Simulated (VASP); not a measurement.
Calculation: PBE GGA, VASP's PBE PAW potentials (set 64) (plane waves; VASP).

VASP input:

INCAR:
```
ALGO = Normal
EDIFF = 1E-6
EDIFFG = -0.02
ENCUT = 500
GGA = PE
IBRION = 2
ISIF = 3
ISMEAR = 1
ISPIN = 2
LASPH = T
LCHARG = F
LMAXMIX = 4
LORBIT = 10
LREAL = F
LWAVE = F
MAGMOM = 2*2.9 2*-0.1
NELM = 100
NSW = 40
PREC = Accurate
PSTRESS = 300
SIGMA = 0.1
SYSTEM = MnAs
```

**POSCAR**
```
MnAs
1.0
  1.7184885855  -2.9765088012   0.0000000000
  1.7184885855   2.9765088012   0.0000000000
  0.0000000000   0.0000000000   5.2394352814
Mn As
2 2
Cartesian
  0.0000000000   0.0000000000   2.6197176407
  0.0000000000   0.0000000000   0.0000000000
  1.7184885855   0.9921715847   1.3098588203
  1.7184885855  -0.9921715847   3.9295764610
```

File KPOINTS:
```
Automatic mesh
0
Gamma
10 10 6
0 0 0
```

POTCAR, in this order: Mn_pv As (PBE.64 set). Program: vasp_std.

The run wrote:

File OUTCAR:
```
 ion  position               nearest neighbor table
   1  0.000  0.000  0.500-   3 2.38   4 2.38   4 2.38   3 2.38   4 2.38   3 2.38   2 2.62   2 2.62
  LATTYP: Found a hexagonal cell.
 ALAT       =     3.4369765292
 C/A-ratio  =     1.5244314987
 Subroutine PRICEL returns:
 Original cell was already a primitive cell.
 Subroutine GETGRP returns: Found 24 space group operations
The static configuration has the point symmetry D_3d.
 The point group associated with its full space group is D_6h.
The dynamic configuration has the point symmetry D_3d.
The overall configuration has the point symmetry D_3d.
 Subroutine INISYM returns: Found 24 space group operations
 Subroutine IBZKPT returns following result:
 Found     56 irreducible k-points:

 Following reciprocal coordinates:
            Coordinates               Weight
  0.000000  0.000000  0.000000      1.000000
  0.100000 -0.000000  0.000000      6.000000
  0.200000 -0.000000  0.000000      6.000000
  0.300000  0.000000  0.000000      6.000000
  0.400000  0.000000  0.000000      6.000000
  0.500000 -0.000000  0.000000      3.000000
  0.100000  0.100000  0.000000      6.000000
...
```

**OSZICAR**
```
...
DAV:   6    -0.273279403806E+02    0.79844E-04   -0.95589E-05  6433   0.979E-02    0.357E-02
DAV:   7    -0.273279366183E+02    0.37624E-05   -0.19891E-05  5792   0.340E-02    0.151E-02
DAV:   8    -0.273279367937E+02   -0.17537E-06   -0.90826E-07  3141   0.828E-03
   6 F= -.17785820E+02 E0= -.17785784E+02  d E =-.692490E-02  mag=     3.3409
       N       E                     dE             d eps       ncg     rms          rms(c)
DAV:   1    -0.275530541800E+02   -0.22512E+00   -0.78493E+00  5696   0.230E+01    0.441E+00
DAV:   2    -0.273692265493E+02    0.18383E+00   -0.80049E-01  6139   0.998E+00    0.278E+00
DAV:   3    -0.273099292115E+02    0.59297E-01   -0.32839E-01  5940   0.686E+00    0.145E+00
DAV:   4    -0.272866057560E+02    0.23323E-01   -0.60711E-02  6008   0.231E+00    0.395E-01
DAV:   5    -0.272864497335E+02    0.15602E-03   -0.33690E-03  5785   0.484E-01    0.172E-01
DAV:   6    -0.272861995419E+02    0.25019E-03   -0.35194E-04  6234   0.181E-01    0.700E-02
DAV:   7    -0.272862085660E+02   -0.90242E-05   -0.70752E-05  5930   0.665E-02    0.341E-02
DAV:   8    -0.272862113290E+02   -0.27629E-05   -0.40338E-06  5537   0.165E-02    0.110E-02
DAV:   9    -0.272862099425E+02    0.13865E-05   -0.16880E-06  3773   0.107E-02    0.522E-03
DAV:  10    -0.272862097840E+02    0.15850E-06   -0.35417E-07  2821   0.603E-03
   7 F= -.17795110E+02 E0= -.17794326E+02  d E =-.162157E-01  mag=     2.9849
       N       E                     dE             d eps       ncg     rms          rms(c)
DAV:   1    -0.282846367516E+02   -0.99843E+00   -0.30762E+01  5704   0.457E+01    0.912E+00
DAV:   2    -0.275301638990E+02    0.75447E+00   -0.33377E+00  6002   0.195E+01    0.566E+00
DAV:   3    -0.272848277821E+02    0.24534E+00   -0.14625E+00  5899   0.142E+01    0.308E+00
DAV:   4    -0.271761753250E+02    0.10865E+00   -0.32849E-01  5941   0.535E+00    0.718E-01
DAV:   5    -0.271769894535E+02   -0.81413E-03   -0.14931E-02  5797   0.110E+00    0.403E-01
DAV:   6    -0.271765276679E+02    0.46179E-03   -0.20404E-03  6083   0.425E-01    0.185E-01
DAV:   7    -0.271765326374E+02   -0.49695E-05   -0.50398E-04  5860   0.190E-01    0.904E-02
DAV:   8    -0.271765485035E+02   -0.15866E-04   -0.56623E-05  6214   0.653E-02    0.348E-02
DAV:   9    -0.271765503280E+02   -0.18245E-05   -0.81164E-06  6153   0.211E-02    0.123E-02
DAV:  10    -0.271765505652E+02   -0.23718E-06   -0.68549E-07  2886   0.655E-03
   8 F= -.17812257E+02 E0= -.17812084E+02  d E =-.333619E-01  mag=     2.5226
       N       E                     dE             d eps       ncg     rms          rms(c)
DAV:   1    -0.273743378026E+02   -0.19779E+00   -0.38925E+00  5720   0.168E+01    0.341E+00
DAV:   2    -0.272882361141E+02    0.86102E-01   -0.68328E-01  6034   0.950E+00    0.241E+00
DAV:   3    -0.272355461430E+02    0.52690E-01   -0.23535E-01  5839   0.581E+00    0.983E-01
DAV:   4    -0.272257997911E+02    0.97464E-02   -0.26705E-02  5986   0.133E+00    0.326E-01
DAV:   5    -0.272256802434E+02    0.11955E-03   -0.16246E-03  5823   0.347E-01    0.161E-01
DAV:   6    -0.272255786115E+02    0.10163E-03   -0.37371E-04  6254   0.179E-01    0.602E-02
DAV:   7    -0.272255859597E+02   -0.73482E-05   -0.46072E-05  5867   0.576E-02    0.310E-02
DAV:   8    -0.272255888144E+02   -0.28547E-05   -0.26792E-06  4905   0.148E-02    0.132E-02
DAV:   9    -0.272255889783E+02   -0.16392E-06   -0.13493E-06  3709   0.114E-02
   9 F= -.17812983E+02 E0= -.17813467E+02  d E =-.340885E-01  mag=     2.5374
       N       E                     dE             d eps       ncg     rms          rms(c)
DAV:   1    -0.272308945636E+02   -0.53057E-02   -0.61293E-01  5718   0.657E+00    0.133E+00
DAV:   2    -0.272169481567E+02    0.13946E-01   -0.91533E-02  6012   0.343E+00    0.907E-01
DAV:   3    -0.272094883471E+02    0.74598E-02   -0.34823E-02  5845   0.223E+00    0.410E-01
DAV:   4    -0.272076113931E+02    0.18770E-02   -0.52562E-03  6008   0.599E-01    0.120E-01
DAV:   5    -0.272076069281E+02    0.44650E-05   -0.27738E-04  5790   0.145E-01    0.602E-02
DAV:   6    -0.272075887895E+02    0.18139E-04   -0.54186E-05  6615   0.679E-02    0.260E-02
DAV:   7    -0.272075863945E+02    0.23951E-05   -0.83105E-06  5702   0.223E-02    0.141E-02
DAV:   8    -0.272075864315E+02   -0.37010E-07   -0.50814E-07  2819   0.698E-03
  10 F= -.17813758E+02 E0= -.17814112E+02  d E =-.348637E-01  mag=     2.5130
       N       E                     dE             d eps       ncg     rms          rms(c)
DAV:   1    -0.271888342148E+02    0.18752E-01   -0.32952E-01  5852   0.607E+00    0.138E+00
DAV:   2    -0.271870286084E+02    0.18056E-02   -0.20092E-01  5819   0.528E+00    0.127E+00
DAV:   3    -0.271693818575E+02    0.17647E-01   -0.57919E-02  5739   0.290E+00    0.259E-01
DAV:   4    -0.271687621147E+02    0.61974E-03   -0.34601E-03  5743   0.318E-01    0.136E-01
DAV:   5    -0.271686980941E+02    0.64021E-04   -0.24412E-04  6025   0.159E-01    0.473E-02
DAV:   6    -0.271686917196E+02    0.63745E-05   -0.37876E-05  6531   0.535E-02    0.194E-02
DAV:   7    -0.271686888753E+02    0.28443E-05   -0.85359E-06  5845   0.262E-02    0.804E-03
DAV:   8    -0.271686888403E+02    0.35036E-07   -0.30318E-07  2825   0.480E-03
  11 F= -.17814721E+02 E0= -.17814959E+02  d E =-.962909E-03  mag=     2.4754
       N       E                     dE             d eps       ncg     rms          rms(c)
DAV:   1    -0.271606865612E+02    0.80023E-02   -0.17119E-02  5861   0.139E+00    0.315E-01
DAV:   2    -0.271606122562E+02    0.74305E-04   -0.10554E-02  5845   0.121E+00    0.291E-01
DAV:   3    -0.271596762155E+02    0.93604E-03   -0.30130E-03  5764   0.660E-01    0.582E-02
DAV:   4    -0.271596430758E+02    0.33140E-04   -0.17497E-04  5745   0.715E-02    0.315E-02
DAV:   5    -0.271596396412E+02    0.34345E-05   -0.12893E-05  5960   0.369E-02    0.112E-02
DAV:   6    -0.271596390389E+02    0.60231E-06   -0.21746E-06  3804   0.131E-02
  12 F= -.17814741E+02 E0= -.17814959E+02  d E =-.982472E-03  mag=     2.4676
       N       E                     dE             d eps       ncg     rms          rms(c)
DAV:   1    -0.271625465596E+02   -0.29069E-02   -0.16255E-03  5871   0.426E-01    0.970E-02
DAV:   2    -0.271625342964E+02    0.12263E-04   -0.10101E-03  5853   0.376E-01    0.902E-02
DAV:   3    -0.271624475657E+02    0.86731E-04   -0.28674E-04  5771   0.204E-01    0.178E-02
DAV:   4    -0.271624455065E+02    0.20591E-05   -0.16447E-05  5747   0.219E-02    0.972E-03
DAV:   5    -0.271624450999E+02    0.40662E-06   -0.11522E-06  3217   0.114E-02
  13 F= -.17814742E+02 E0= -.17814965E+02  d E =-.983594E-03  mag=     2.4700
       N       E                     dE             d eps       ncg     rms          rms(c)
DAV:   1    -0.271592616668E+02    0.31838E-02   -0.18456E-02  5723   0.112E+00    0.218E-01
DAV:   2    -0.271587995550E+02    0.46211E-03   -0.17591E-03  6067   0.471E-01    0.116E-01
DAV:   3    -0.271586866342E+02    0.11292E-03   -0.70338E-04  5962   0.309E-01    0.806E-02
DAV:   4    -0.271586310424E+02    0.55592E-04   -0.18746E-04  5811   0.143E-01    0.214E-02
DAV:   5    -0.271586310300E+02    0.12348E-07   -0.83275E-06  5947   0.246E-02
  14 F= -.17815101E+02 E0= -.17815380E+02  d E =-.359224E-03  mag=     2.4641
       N       E                     dE             d eps       ncg     rms          rms(c)
DAV:   1    -0.271523845762E+02    0.62465E-02   -0.16665E-01  5721   0.337E+00    0.655E-01
DAV:   2    -0.271481462023E+02    0.42384E-02   -0.15546E-02  6075   0.140E+00    0.343E-01
DAV:   3    -0.271471528959E+02    0.99331E-03   -0.61691E-03  5977   0.916E-01    0.242E-01
DAV:   4    -0.271466124861E+02    0.54041E-03   -0.17068E-03  5818   0.434E-01    0.573E-02
DAV:   5    -0.271466098167E+02    0.26694E-05   -0.71961E-05  5935   0.709E-02    0.330E-02
DAV:   6    -0.271466040885E+02    0.57282E-05   -0.16068E-05  6118   0.382E-02    0.115E-02
DAV:   7    -0.271466039310E+02    0.15752E-06   -0.20103E-06  4032   0.115E-02
  15 F= -.17815701E+02 E0= -.17816076E+02  d E =-.959213E-03  mag=     2.4532
```

File OUTCAR:
```
------------------------ aborting loop because EDIFF is reached ----------------------------------------
  FORCE on cell =-STRESS in cart. coord.  units (eV):
  Direction    XX          YY          ZZ          XY          YZ          ZX
  --------------------------------------------------------------------------------------
  Total        9.3276975      9.3276675      9.2750767      0.0000000     -0.0000000     -0.0000000
  in kB      299.8969500    299.8959828    298.2051268      0.0000000     -0.0000000     -0.0000000
  external PRESSURE =      -0.6673135 kB  Pullay stress =     300.0000000 kB
  volume of cell :       49.83
      direct lattice vectors                 reciprocal lattice vectors
     1.612251023 -2.792496182  0.000000000     0.310125404 -0.179051274 -0.000000000
     1.612251023  2.792496182 -0.000000000     0.310125404  0.179051274 -0.000000000
     0.000000000  0.000000000  5.534236875     0.000000000  0.000000000  0.180693386
 POSITION                                       TOTAL-FORCE (eV/Angst)
 -----------------------------------------------------------------------------------
      0.00000      0.00000      2.76712        -0.000000      0.000000      0.000000
      0.00000     -0.00000      0.00000         0.000000      0.000000      0.000000
      1.61225      0.93083      1.38356        -0.000000     -0.000000     -0.000000
      1.61225     -0.93083      4.15068         0.000000      0.000000      0.000000
 -----------------------------------------------------------------------------------
    total drift:                                0.000000      0.000000      0.000000
  FREE ENERGIE OF THE ION-ELECTRON SYSTEM (eV)
  ---------------------------------------------------
  free  energy   TOTEN  =       -27.1466039310 eV

  energy  without entropy=      -27.1477280103  energy(sigma->0) =      -27.14697862
  enthalpy is  TOTEN    =       -17.8157012273 eV   P V=        9.3309027037

 total charge

# of ion       s       p       d       tot
------------------------------------------
    1        0.333   6.367   5.439  12.139
    2        0.333   6.367   5.439  12.139
    3        1.209   1.651   0.131   2.990
    4        1.209   1.651   0.131   2.990
--------------------------------------------------
tot          3.084  16.035  11.140  30.259

 magnetization (x)

# of ion       s       p       d       tot
------------------------------------------
    1        0.018   0.005   1.276   1.299
    2        0.018   0.005   1.276   1.299
    3       -0.006  -0.054  -0.003  -0.063
    4       -0.006  -0.054  -0.003  -0.063
--------------------------------------------------
tot          0.025  -0.098   2.547   2.473

 reached required accuracy - stopping structural energy minimisation
```
(Selected blocks of OUTCAR.)

File CONTCAR:
```
MnAs
   1.00000000000000
     1.6122510226703892   -2.7924961823623868    0.0000000000000000
     1.6122510226703892    2.7924961823623868   -0.0000000000000000
     0.0000000000000000    0.0000000000000000    5.5342368752977276
  Mn              As
     2     2
Direct
     0.0000000000000000    0.0000000000000000    0.5000000000000000
     0.0000000000000000    0.0000000000000000    0.0000000000000000
     0.3333330000000032    0.6666669999999968    0.2500000000000000
     0.6666669999999968    0.3333330000000032    0.7500000000000000
```

### OUTCAR
```
 val. band max:       10.2635094309   @ k =   0.2000   0.1000   0.3333

 cond. band min:      10.2822532571   @ k =   0.3000   0.1000   0.5000


 Fermi energy:        10.2662886376

 spin component 1

 k-point     1 :       0.0000    0.0000    0.0000
  band No.  band energies     occupation
      1     -38.3515      1.00000
      2     -38.3164      1.00000
      3     -38.3164      1.00000
      4     -38.3004      1.00000
      5     -38.3004      1.00000
      6     -38.1933      1.00000
      7      -4.9467      1.00000
      8      -1.8144      1.00000
      9       2.1041      1.00000
     10       6.2592      1.00000
     11       6.2592      1.00000
     12       6.7761      1.00000
     13       8.1561      1.00000
     14       8.1561      1.00000
     15       8.2244      1.00000
     16       8.2244      1.00000
     17       9.5496      1.00000
     18       9.5496      1.00000
     19      10.8136     -0.00000
     20      11.7250     -0.00000
     21      12.4648      0.00000
     22      12.4648      0.00000
     23      15.9535      0.00000
     24      15.9535      0.00000
     25      16.3545      0.00000

 k-point     2 :       0.1000   -0.0000    0.0000
  band No.  band energies     occupation
      1     -38.3502      1.00000
      2     -38.3212      1.00000
      3     -38.3176      1.00000
      4     -38.3046      1.00000
      5     -38.3013      1.00000
      6     -38.1927      1.00000
      7      -4.7624      1.00000
      8      -1.7415      1.00000
      9       2.3096      1.00000
     10       6.0841      1.00000
     11       6.3032      1.00000
     12       6.7608      1.00000
     13       7.9196      1.00000
     14       7.9230      1.00000
     15       8.0311      1.00000
     16       8.3188      1.00000
     17       9.3667      1.00000
     18       9.5380      1.00000
     19      10.7988     -0.00000
     20      11.7719     -0.00000
     21      12.2789      0.00000
...
```

Energy and stress use the plane-wave basis of the starting cell.

The compound is MnAs in the NiAs type structure. This run relaxes it under an external pressure of 30 GPa. Symmetry was kept, so distortions that lower it aren't found.
